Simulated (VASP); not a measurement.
Consider the following.

```
CELL_PARAMETERS angstrom
      0.00000     2.69865     2.69477
      2.70281     0.00000     2.69477
      2.70281     2.69865     0.00000
ATOMIC_POSITIONS crystal
  K  0.00000 0.00000 0.00000
  F  0.49613 0.50387 0.50387
```

These are PBE GGA, VASP's PBE PAW potentials (set 64) (plane waves; VASP) values and carry that method's errors. Run with 520 eV cut-off, 8×8×8 Γ-centred mesh, Gaussian smearing of 0.050 eV, potentials K_sv F.

Problem. What does the run give for the energy per atom (σ→0), band gap (on the k-mesh) with the smallest direct gap where there is one?

Solution. 
band gap (on the k-mesh): 6.01 eV
smallest direct gap (on the k-mesh): 6.01 eV
energy per atom (σ→0): -4.149 eV/atom

The absolute energy has meaning only against runs of the same code, potentials and settings.

The compound is KF in the rock salt structure. The cell was not relaxed at this level, atoms are displaced from their ideal sites.
